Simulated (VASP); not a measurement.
Method: PBE GGA with spin-orbit coupling, VASP's PBE PAW potentials (set 64) (plane waves; VASP).

Input for VASP

**INCAR**
```
ALGO=Normal
EDIFF=1E-6
ENCUT=400
GGA=PE
GGA_COMPAT=.False.
ISMEAR=0
LASPH=.True.
LCHARG=.False.
LMAXMIX=4
LREAL=.False.
LSORBIT=.True.
LWAVE=.True.
MAGMOM=0 0 0 0 0 0 0 0 0 0 0 0 0 0 0 0 0 0 0 0 0 0 0 0
NELM=100
PREC=Accurate
SIGMA=0.05
SYSTEM=In4As2Sb2
```

POSCAR:
```
In4As2Sb2
1
    6.4119972420     0.0000000000     0.0000000000
    0.0000000000     6.4119972420     0.0000000000
    0.0000000000     0.0000000000     6.4162614709
In Sb As
4 2 2
Direct
  0.0000000000   0.0000000000   0.9834595904
  0.5000000000   0.5000000000   0.9834595904
  0.5000000000   0.0000000000   0.5165404096
  0.0000000000   0.5000000000   0.5165404096
  0.2500000000   0.2500000000   0.2500000000
  0.7500000000   0.7500000000   0.2500000000
  0.7500000000   0.2500000000   0.7500000000
  0.2500000000   0.7500000000   0.7500000000
```

KPOINTS:
```
Automatic mesh
0
Gamma
4 4 4
0 0 0
```

POTCAR, in this order: In_d Sb As (PBE.64 set). Program: vasp_ncl.

Question: What will the output report for the number of irreducible k-points (NKPTS), largest plane-wave count, number of space-group operations, FFT grid (NGX, NGY, NGZ)?

Answer: 
| Quantity | Result |
|---|---|
| number of irreducible k-points (NKPTS) | 19 |
| largest plane-wave count | 9656 |
| number of space-group operations | 8 |
| FFT grid (NGX, NGY, NGZ) | 42 × 42 × 42 |
